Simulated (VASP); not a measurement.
Calculation: PBEsol GGA, VASP's PBE PAW potentials (set 64) (plane waves; VASP).

Input for VASP

### KPOINTS
```
Automatic mesh
0
Gamma
4 5 1
0 0 0
```

**INCAR**
```
SYSTEM=ZnS(100) slab
PREC=Normal; ENCUT=400; LREAL=.FALSE.
LASPH=.TRUE.
EDIFF=1E-6; NELM=100; NELMIN=4
ALGO=Normal; LMAXMIX=4
ISMEAR=0; SIGMA=0.05
GGA=PS
LWAVE=.FALSE.; LCHARG=.FALSE.; LORBIT=11
LVHAR=.TRUE.
DIPOL=0.5 0.5 0.5
LDIPOL=.TRUE.; IDIPOL=3
```

POSCAR:
```
ZnS(100) slab
1.0
  6.2083290833   0.0000000000   0.0000000000
  0.0000000000   3.7876969553   0.0000000000
  0.0000000000   0.0000000000  24.7138808125
Zn S
6 6
Direct
  0.0453907457   0.0000000000   0.6329913779
  0.4819910421   0.5000000000   0.6147953765
  0.9882229460   0.5000000000   0.5195704778
  0.4882229460   0.0000000000   0.4804295222
  0.9819910421   0.0000000000   0.3852046235
  0.5453907457   0.5000000000   0.3670086221
  0.3814159048   0.0000000000   0.6607885063
  0.8641858787   0.5000000000   0.6096793015
  0.3637934828   0.5000000000   0.5237251653
  0.8637934828   0.0000000000   0.4762748347
  0.3641858787   0.0000000000   0.3903206985
  0.8814159048   0.5000000000   0.3392114937
```

POTCAR, in this order: Zn S (PBE.64 set). Program: vasp_std. Read from the step before: WAVECAR.

The resulting files:

### OSZICAR
```
       N       E                     dE             d eps       ncg     rms          rms(c)
DAV:   1    -0.440882701302E+02   -0.44088E+02   -0.62002E-05  1448   0.175E-01    0.125E-02
DAV:   2    -0.440882667670E+02    0.33632E-05   -0.21254E-05  1488   0.120E-01    0.741E-03
DAV:   3    -0.440882664622E+02    0.30476E-06   -0.37726E-06  1152   0.109E-02    0.630E-03
DAV:   4    -0.440882662460E+02    0.21620E-06   -0.15733E-06   816   0.238E-02
   1 F= -.44088266E+02 E0= -.44088266E+02  d E =-.457296E-16
```

OUTCAR:
```
------------------------ aborting loop because EDIFF is reached ----------------------------------------
  FORCE on cell =-STRESS in cart. coord.  units (eV):
  Direction    XX          YY          ZZ          XY          YZ          ZX
  --------------------------------------------------------------------------------------
  Total       -0.1413989     -1.0355935     -0.0772966      0.0000000      0.0000000      0.0000000
  in kB       -0.3898213     -2.8550189     -0.2130984      0.0000000      0.0000000      0.0000000
  external PRESSURE =      -1.1526462 kB  Pullay stress =       0.0000000 kB
  volume of cell :      581.15
      direct lattice vectors                 reciprocal lattice vectors
     6.208329083  0.000000000  0.000000000     0.161073936  0.000000000  0.000000000
     0.000000000  3.787696955  0.000000000     0.000000000  0.264012674  0.000000000
     0.000000000  0.000000000 24.713880813     0.000000000  0.000000000  0.040463091
 POSITION                                       TOTAL-FORCE (eV/Angst)
 -----------------------------------------------------------------------------------
      0.28180      0.00000     15.64367         0.004394      0.000000      0.000746
      2.99236      1.89385     15.19398        -0.007061      0.000000      0.018332
      6.13521      1.89385     12.84060         0.004293      0.000000      0.001670
      3.03105      0.00000     11.87328         0.004293      0.000000     -0.001670
      6.09652      0.00000      9.51990        -0.007061      0.000000     -0.018332
      3.38597      1.89385      9.07021         0.004394      0.000000     -0.000746
      2.36796      0.00000     16.33065         0.006325      0.000000      0.018691
      5.36515      1.89385     15.06754        -0.004249      0.000000     -0.000862
      2.25855      1.89385     12.94328        -0.003702      0.000000      0.011683
      5.36271      0.00000     11.77060        -0.003702      0.000000     -0.011683
      2.26099      0.00000      9.64634        -0.004249      0.000000      0.000862
      5.47212      1.89385      8.38323         0.006325      0.000000     -0.018691
 -----------------------------------------------------------------------------------
    total drift:                                0.008164      0.000000     -0.000109
  FREE ENERGIE OF THE ION-ELECTRON SYSTEM (eV)
  ---------------------------------------------------
  free  energy   TOTEN  =       -44.0882662460 eV

  energy  without entropy=      -44.0882662460  energy(sigma->0) =      -44.08826625

 total charge

# of ion       s       p       d       tot
------------------------------------------
    1        0.578   0.470   9.790  10.839
    2        0.533   0.491   9.800  10.823
    3        0.531   0.503   9.799  10.832
    4        0.531   0.503   9.799  10.832
    5        0.533   0.491   9.800  10.823
    6        0.578   0.470   9.790  10.839
    7        1.325   2.386   0.000   3.711
    8        1.312   2.414   0.000   3.726
    9        1.310   2.417   0.000   3.727
   10        1.310   2.417   0.000   3.727
   11        1.312   2.414   0.000   3.726
   12        1.325   2.386   0.000   3.711
--------------------------------------------------
tot         11.177  17.363  58.777  87.316
```
(Selected blocks of OUTCAR.)

OUTCAR:
```
 val. band max:       -2.6652245698   @ k =   0.0000   0.0000   0.0000

 cond. band min:      -0.3791009523   @ k =   0.0000   0.0000   0.0000


 Fermi energy:        -2.3865672698

 k-point     1 :       0.0000    0.0000    0.0000
  band No.  band energies     occupation
      1     -15.9782      2.00000
      2     -15.6182      2.00000
      3     -15.2114      2.00000
      4     -14.9668      2.00000
      5     -14.5128      2.00000
      6     -14.4537      2.00000
      7      -9.3947      2.00000
      8      -9.3858      2.00000
      9      -9.3168      2.00000
     10      -9.2691      2.00000
     11      -9.2262      2.00000
     12      -9.2161      2.00000
     13      -9.1797      2.00000
     14      -9.1351      2.00000
     15      -9.1078      2.00000
     16      -9.0848      2.00000
     17      -9.0705      2.00000
     18      -9.0582      2.00000
     19      -8.9725      2.00000
     20      -8.9351      2.00000
     21      -8.9195      2.00000
     22      -8.8194      2.00000
     23      -8.8064      2.00000
     24      -8.7693      2.00000
     25      -8.7640      2.00000
     26      -8.7261      2.00000
     27      -8.7221      2.00000
     28      -8.6802      2.00000
     29      -8.5881      2.00000
     30      -8.5670      2.00000
     31      -8.5117      2.00000
     32      -8.4497      2.00000
     33      -8.4015      2.00000
     34      -8.3989      2.00000
     35      -8.3393      2.00000
     36      -8.3390      2.00000
     37      -8.1032      2.00000
     38      -7.4795      2.00000
     39      -7.0908      2.00000
     40      -6.3924      2.00000
     41      -6.2921      2.00000
     42      -5.3786      2.00000
     43      -4.9670      2.00000
     44      -4.7699      2.00000
     45      -4.4812      2.00000
     46      -4.0006      2.00000
     47      -3.9272      2.00000
     48      -3.4705      2.00000
     49      -3.4449      2.00000
     50      -3.4072      2.00000
     51      -3.2461      2.00000
...
```

The cell is a thin slab with vacuum, built from ZnS (wurtzite, the high-temperature form): (100) face.
